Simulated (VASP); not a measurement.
Method: PBE GGA, VASP's PBE PAW potentials (set 64) (plane waves; VASP).

VASP input:

POSCAR:
```
HfC(100) slab
1
    3.2861219628    -0.0000000000    -0.0000000000
   -0.0000000000     3.2861219628     0.0000000000
    0.0000000000     0.0000000000    24.3180887563
Hf C
4 4
Direct
  0.0000000000   0.5000000000   0.3566720000
  0.5000000000   0.0000000000   0.4522240000
  0.0000000000   0.5000000000   0.5477760000
  0.5000000000   0.0000000000   0.6433280000
  0.0000000000   0.5000000000   0.4522240000
  0.5000000000   0.0000000000   0.3566720000
  0.0000000000   0.5000000000   0.6433280000
  0.5000000000   0.0000000000   0.5477760000
```

### INCAR
```
# general
SYSTEM =HfC(100) slab
PREC   =Normal
ENCUT  =450
LREAL  =.FALSE.   # projection in real space or not
LASPH  =.TRUE.

# electronic loop
EDIFF  =1E-5   # SCF stop (eV)
NELM   =100   # most electronic steps
NELMIN =4
ALGO   =Normal
LMAXMIX=6   # l cut-off of mixed one-centre charges

# smearing
ISMEAR =1   # Methfessel-Paxton
SIGMA  =0.1

# functional
GGA    =PE   # PBE

# ions
IBRION =2
NSW    =50   # most ionic steps
ISIF   =2   # forces and stress, cell fixed
EDIFFG =-0.03   # ionic stop

# output
LWAVE  =.TRUE.
LCHARG =.FALSE.

# other
LDIPOL =.TRUE.
IDIPOL =3
DIPOL  =0.5 0.5 0.5
```

KPOINTS:
```
Automatic mesh
0
Gamma
8 8 1
0 0 0
```

POTCAR, in this order: Hf_pv C (PBE.64 set). Program: vasp_std.

Output of the run:

### OSZICAR
```
       N       E                     dE             d eps       ncg     rms          rms(c)
DAV:   1     0.269894085127E+03    0.26989E+03   -0.28443E+04  1286   0.130E+03
DAV:   2    -0.680194567980E+02   -0.33791E+03   -0.33290E+03  1244   0.315E+02
DAV:   3    -0.961455103881E+02   -0.28126E+02   -0.27519E+02  1170   0.735E+01
DAV:   4    -0.973301609788E+02   -0.11847E+01   -0.11813E+01  1372   0.157E+01
DAV:   5    -0.973519060070E+02   -0.21745E-01   -0.21718E-01  1276   0.199E+00    0.109E+02
DAV:   6    -0.823549948232E+02    0.14997E+02   -0.10163E+02  1129   0.327E+01    0.764E+01
DAV:   7    -0.825624003299E+02   -0.20741E+00   -0.18233E+01  1233   0.178E+01    0.100E+01
DAV:   8    -0.817056558947E+02    0.85674E+00   -0.77242E+00  1334   0.112E+01    0.561E+00
DAV:   9    -0.817075601412E+02   -0.19042E-02   -0.81750E-01  1214   0.396E+00    0.326E+00
DAV:  10    -0.816959812175E+02    0.11579E-01   -0.31260E-01  1345   0.207E+00    0.111E+00
DAV:  11    -0.816896548712E+02    0.63263E-02   -0.65915E-02  1330   0.108E+00    0.516E-01
DAV:  12    -0.816902828370E+02   -0.62797E-03   -0.63179E-03  1187   0.361E-01    0.228E-01
DAV:  13    -0.816909638839E+02   -0.68105E-03   -0.18301E-03  1236   0.139E-01    0.159E-01
DAV:  14    -0.816913776902E+02   -0.41381E-03   -0.87650E-04  1266   0.123E-01    0.451E-02
DAV:  15    -0.816920453657E+02   -0.66768E-03   -0.54077E-04  1259   0.764E-02    0.922E-02
DAV:  16    -0.816925673161E+02   -0.52195E-03   -0.10025E-04  1002   0.342E-02    0.236E-02
DAV:  17    -0.816930407994E+02   -0.47348E-03   -0.82009E-05   878   0.257E-02    0.269E-02
DAV:  18    -0.816931151205E+02   -0.74321E-04   -0.68722E-06   835   0.101E-02    0.679E-03
DAV:  19    -0.816931952687E+02   -0.80148E-04   -0.94920E-06   740   0.770E-03    0.371E-03
DAV:  20    -0.816932265677E+02   -0.31299E-04   -0.10893E-05   782   0.581E-03    0.276E-03
DAV:  21    -0.816932626189E+02   -0.36051E-04   -0.16028E-06   707   0.364E-03    0.362E-03
DAV:  22    -0.816933087991E+02   -0.46180E-04   -0.44729E-06   754   0.391E-03    0.458E-03
DAV:  23    -0.816933185576E+02   -0.97585E-05   -0.52965E-07   714   0.205E-03
   1 F= -.81693319E+02 E0= -.81692575E+02  d E =-.816933E+02
       N       E                     dE             d eps       ncg     rms          rms(c)
DAV:   1    -0.816840047683E+02    0.93040E-02   -0.41712E+01   990   0.362E+01    0.724E+00
DAV:   2    -0.818212036491E+02   -0.13720E+00   -0.17230E+00  1210   0.702E+00    0.206E+00
DAV:   3    -0.818197533356E+02    0.14503E-02   -0.58027E-02  1238   0.140E+00    0.116E+00
DAV:   4    -0.818196085089E+02    0.14483E-03   -0.72826E-03  1233   0.436E-01    0.452E-01
DAV:   5    -0.818197896832E+02   -0.18117E-03   -0.13909E-03  1257   0.186E-01    0.101E-01
DAV:   6    -0.818198409063E+02   -0.51223E-04   -0.12578E-04  1270   0.613E-02    0.733E-02
DAV:   7    -0.818199030767E+02   -0.62170E-04   -0.42179E-05  1063   0.423E-02    0.198E-02
DAV:   8    -0.818199501556E+02   -0.47079E-04   -0.18596E-05   783   0.226E-02    0.804E-03
DAV:   9    -0.818199732598E+02   -0.23104E-04   -0.31098E-06   751   0.912E-03    0.414E-03
DAV:  10    -0.818200146288E+02   -0.41369E-04   -0.49864E-06   763   0.599E-03    0.145E-03
DAV:  11    -0.818200402739E+02   -0.25645E-04   -0.27007E-06   738   0.397E-03    0.133E-03
DAV:  12    -0.818200640638E+02   -0.23790E-04   -0.46098E-06   734   0.360E-03    0.752E-04
DAV:  13    -0.818200688868E+02   -0.48230E-05   -0.63829E-07   701   0.183E-03
   2 F= -.81820069E+02 E0= -.81820550E+02  d E =-.126750E+00
       N       E                     dE             d eps       ncg     rms          rms(c)
DAV:   1    -0.818200707166E+02   -0.66528E-05   -0.73477E-04  1000   0.160E-01    0.344E-02
DAV:   2    -0.818200729286E+02   -0.22120E-05   -0.28613E-05  1013   0.310E-02    0.103E-02
DAV:   3    -0.818200732337E+02   -0.30508E-06   -0.19251E-06   564   0.867E-03    0.483E-03
DAV:   4    -0.818200734164E+02   -0.18270E-06   -0.36946E-07   566   0.364E-03
   3 F= -.81820073E+02 E0= -.81820559E+02  d E =-.126755E+00
       N       E                     dE             d eps       ncg     rms          rms(c)
DAV:   1    -0.818225164002E+02   -0.24432E-02   -0.79045E-01   992   0.537E+00    0.795E-01
DAV:   2    -0.818244231199E+02   -0.19067E-02   -0.23153E-02  1041   0.838E-01    0.438E-01
DAV:   3    -0.818242904085E+02    0.13271E-03   -0.77142E-04  1394   0.196E-01    0.275E-01
DAV:   4    -0.818242703293E+02    0.20079E-04   -0.30880E-04  1223   0.943E-02    0.670E-02
DAV:   5    -0.818242717148E+02   -0.13854E-05   -0.52587E-05  1173   0.332E-02
   4 F= -.81824272E+02 E0= -.81824656E+02  d E =-.419830E-02
       N       E                     dE             d eps       ncg     rms          rms(c)
DAV:   1    -0.818221259060E+02    0.21444E-02   -0.21701E+00   990   0.890E+00    0.135E+00
DAV:   2    -0.818274001696E+02   -0.52743E-02   -0.64056E-02  1042   0.139E+00    0.731E-01
DAV:   3    -0.818270271343E+02    0.37304E-03   -0.21716E-03  1393   0.330E-01    0.452E-01
DAV:   4    -0.818269780970E+02    0.49037E-04   -0.87691E-04  1223   0.159E-01    0.107E-01
DAV:   5    -0.818269834870E+02   -0.53900E-05   -0.14335E-04  1222   0.542E-02    0.279E-02
DAV:   6    -0.818269846623E+02   -0.11753E-05   -0.19233E-05   866   0.294E-02
   5 F= -.81826985E+02 E0= -.81827213E+02  d E =-.691125E-02
       N       E                     dE             d eps       ncg     rms          rms(c)
DAV:   1    -0.818278898836E+02   -0.90640E-03   -0.58520E-01   990   0.438E+00    0.626E-01
DAV:   2    -0.818289444115E+02   -0.10545E-02   -0.13275E-02  1055   0.619E-01    0.300E-01
DAV:   3    -0.818288410318E+02    0.10338E-03   -0.52260E-04  1294   0.153E-01    0.187E-01
DAV:   4    -0.818288382447E+02    0.27871E-05   -0.22144E-04  1175   0.753E-02    0.404E-02
DAV:   5    -0.818288421306E+02   -0.38859E-05   -0.27607E-05   938   0.236E-02
   6 F= -.81828842E+02 E0= -.81829048E+02  d E =-.185747E-02
       N       E                     dE             d eps       ncg     rms          rms(c)
DAV:   1    -0.818283718881E+02    0.46636E-03   -0.73753E-01   990   0.492E+00    0.713E-01
DAV:   2    -0.818297012163E+02   -0.13293E-02   -0.16725E-02  1038   0.695E-01    0.335E-01
DAV:   3    -0.818295748597E+02    0.12636E-03   -0.65676E-04  1317   0.170E-01    0.210E-01
DAV:   4    -0.818295685558E+02    0.63039E-05   -0.27215E-04  1182   0.836E-02    0.444E-02
DAV:   5    -0.818295724438E+02   -0.38880E-05   -0.33942E-05   971   0.261E-02
   7 F= -.81829572E+02 E0= -.81829758E+02  d E =-.258778E-02
```

### OUTCAR
```
------------------------ aborting loop because EDIFF is reached ----------------------------------------
  FORCE on cell =-STRESS in cart. coord.  units (eV):
  Direction    XX          YY          ZZ          XY          YZ          ZX
  --------------------------------------------------------------------------------------
  Total       -4.2348440     -4.2348440     -0.1211307      0.0000000      0.0000000     -0.0000000
  in kB      -25.8375425    -25.8375425     -0.7390402      0.0000000      0.0000000     -0.0000000
  external PRESSURE =     -17.4713751 kB  Pullay stress =       0.0000000 kB
  volume of cell :      262.60
      direct lattice vectors                 reciprocal lattice vectors
     3.286121963  0.000000000  0.000000000     0.304310069  0.000000000  0.000000000
     0.000000000  3.286121963  0.000000000     0.000000000  0.304310069  0.000000000
     0.000000000  0.000000000 24.318088756     0.000000000  0.000000000  0.041121653
 POSITION                                       TOTAL-FORCE (eV/Angst)
 -----------------------------------------------------------------------------------
      0.00000      1.64306      8.76395         0.000000      0.000000     -0.009448
      1.64306      0.00000     11.01851         0.000000      0.000000     -0.013814
      0.00000      1.64306     13.29958         0.000000      0.000000      0.013814
      1.64306      0.00000     15.55414         0.000000      0.000000      0.009448
      0.00000      1.64306     10.99069         0.000000      0.000000      0.006859
      1.64306      0.00000      8.66955        -0.000000      0.000000      0.006871
      0.00000      1.64306     15.64854         0.000000      0.000000     -0.006871
      1.64306      0.00000     13.32740         0.000000      0.000000     -0.006859
 -----------------------------------------------------------------------------------
    total drift:                                0.000000      0.000000      0.000000
  FREE ENERGIE OF THE ION-ELECTRON SYSTEM (eV)
  ---------------------------------------------------
  free  energy   TOTEN  =       -81.8295724438 eV

  energy  without entropy=      -81.8301297371  energy(sigma->0) =      -81.82975821

 reached required accuracy - stopping structural energy minimisation
```
(Selected blocks of OUTCAR.)

CONTCAR:
```
HfC(100) slab
   1.00000000000000
     3.2861219627999998    0.0000000000000000    0.0000000000000000
     0.0000000000000000    3.2861219627999998    0.0000000000000000
     0.0000000000000000    0.0000000000000000   24.3180887562999999
  Hf              C
     4     4
Direct
     0.0000000000000000    0.5000000000000000    0.3603880519216058
     0.5000000000000000    0.0000000000000000    0.4530992975306020
     0.0000000000000000    0.5000000000000000    0.5469007024693979
     0.5000000000000000    0.0000000000000000    0.6396119480783942
     0.0000000000000000    0.5000000000000000    0.4519554562191144
     0.5000000000000000    0.0000000000000000    0.3565062870130294
     0.0000000000000000    0.5000000000000000    0.6434937129869704
     0.5000000000000000    0.0000000000000000    0.5480445437808856
```

At this cut-off the stress carries a Pulay error, which pulls relaxed volumes low.

The cell is a thin slab with vacuum, built from HfC (rock salt): (100) face.
